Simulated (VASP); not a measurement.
These are LDA (Ceperley-Alder, Perdew-Zunger), VASP's LDA PAW potentials (set 64) (plane waves; VASP 6.6.1) values and carry that method's errors.

Input for VASP

**POSCAR**
```
MgO
1
    0.0000000000     2.0588853875     2.0588853875
    2.0588853875     0.0000000000     2.0588853875
    2.0588853875     2.0588853875     0.0000000000
Mg O
1 1
Direct
  0.0000000000   0.0000000000   0.0000000000
  0.5000000000   0.5000000000   0.5000000000
```

INCAR:
```
SYSTEM = MgO
PREC = Accurate
ENCUT = 520
EDIFF = 1E-8
NELM = 100
ALGO = Normal
LREAL = .FALSE.
LASPH = .TRUE.
ISMEAR = 0
SIGMA = 0.01
LWAVE = .FALSE.
LCHARG = .FALSE.
LEPSILON = .TRUE.
```

### KPOINTS
```
Automatic mesh
0
Gamma
  11 11 11
```

POTCAR, in this order: Mg O (LDA.64 set). Program: vasp_std.

Output

### OUTCAR
```


 HEAD OF MICROSCOPIC STATIC DIELECTRIC TENSOR (INDEPENDENT PARTICLE, excluding Hartree and local field effects)
 ------------------------------------------------------
           3.184363    -0.000000    -0.000000
           0.000000     3.184363     0.000000
          -0.000000    -0.000000     3.184363
 ------------------------------------------------------

 MACROSCOPIC STATIC DIELECTRIC TENSOR (including local field effects in DFT)
 ------------------------------------------------------
           3.071308     0.000000     0.000000
           0.000000     3.071308    -0.000000
          -0.000000    -0.000000     3.071308
 ------------------------------------------------------

 PIEZOELECTRIC TENSOR (including local field effects)  for field in x, y, z        (e  Angst)
          XX          YY          ZZ          XY          YZ          ZX
  --------------------------------------------------------------------------------
  x     0.00000     0.00000     0.00000     0.00000     0.00000     0.00000
  y     0.00000     0.00000     0.00000     0.00000     0.00000     0.00000
  z     0.00000     0.00000     0.00000     0.00000     0.00000     0.00000

 PIEZOELECTRIC TENSOR (including local field effects)  for field in x, y, z        (C/m^2)
          XX          YY          ZZ          XY          YZ          ZX
  --------------------------------------------------------------------------------
  x     0.00000     0.00000     0.00000     0.00000     0.00000     0.00000
  y     0.00000     0.00000     0.00000     0.00000     0.00000     0.00000
  z     0.00000     0.00000     0.00000     0.00000     0.00000     0.00000

 BORN EFFECTIVE CHARGES (including local field effects) (in |e|, cummulative output)
 ---------------------------------------------------------------------------------
 ion    1
    1     1.94027    -0.00000     0.00000
    2     0.00000     1.94027     0.00000
    3     0.00000     0.00000     1.94027
 ion    2
    1    -1.94027     0.00000     0.00000
    2    -0.00000    -1.94027    -0.00000
    3    -0.00000    -0.00000    -1.94027
```
(Selected blocks of OUTCAR.)

### OUTCAR
```
 val. band max:        3.4159205313   @ k =   0.0000   0.0000   0.0000

 cond. band min:       8.7642694867   @ k =   0.0000   0.0000   0.0000


 Fermi energy:         3.4832693759

 k-point     1 :       0.0000    0.0000    0.0000
  band No.  band energies     occupation
      1     -13.9564      2.00000
      2       3.4159      2.00000
      3       3.4159      2.00000
      4       3.4159      2.00000
      5       8.7643      0.00000
      6      19.3088      0.00000
      7      19.3088      0.00000
      8      19.3088      0.00000

 k-point     2 :       0.0909    0.0000    0.0000
  band No.  band energies     occupation
      1     -13.8549      2.00000
      2       2.8487      2.00000
      3       3.3511      2.00000
      4       3.3511      2.00000
      5       9.2838      0.00000
      6      18.2224      0.00000
      7      19.5309      0.00000
      8      19.5309      0.00000

 k-point     3 :       0.1818    0.0000    0.0000
  band No.  band energies     occupation
      1     -13.5675      2.00000
      2       1.6095      2.00000
      3       3.1825      2.00000
      4       3.1825      2.00000
      5      10.3333      0.00000
      6      16.8040      0.00000
      7      20.0431      0.00000
      8      20.0431      0.00000

 k-point     4 :       0.2727    0.0000    0.0000
  band No.  band energies     occupation
      1     -13.1568      2.00000
      2       0.2627      2.00000
      3       2.9720      2.00000
      4       2.9720      2.00000
      5      11.2034      0.00000
      6      16.1061      0.00000
      7      20.3666      0.00000
      8      20.3666      0.00000

 k-point     5 :       0.3636    0.0000    0.0000
  band No.  band energies     occupation
      1     -12.7351      2.00000
      2      -0.8607      2.00000
      3       2.7877      2.00000
      4       2.7877      2.00000
      5      11.5503      0.00000
      6      16.2055      0.00000
      7      20.2829      0.00000
...
```

The compound is MgO in the rock salt structure. This cell is one point of a volume scan, at 0.98 of the reference volume.
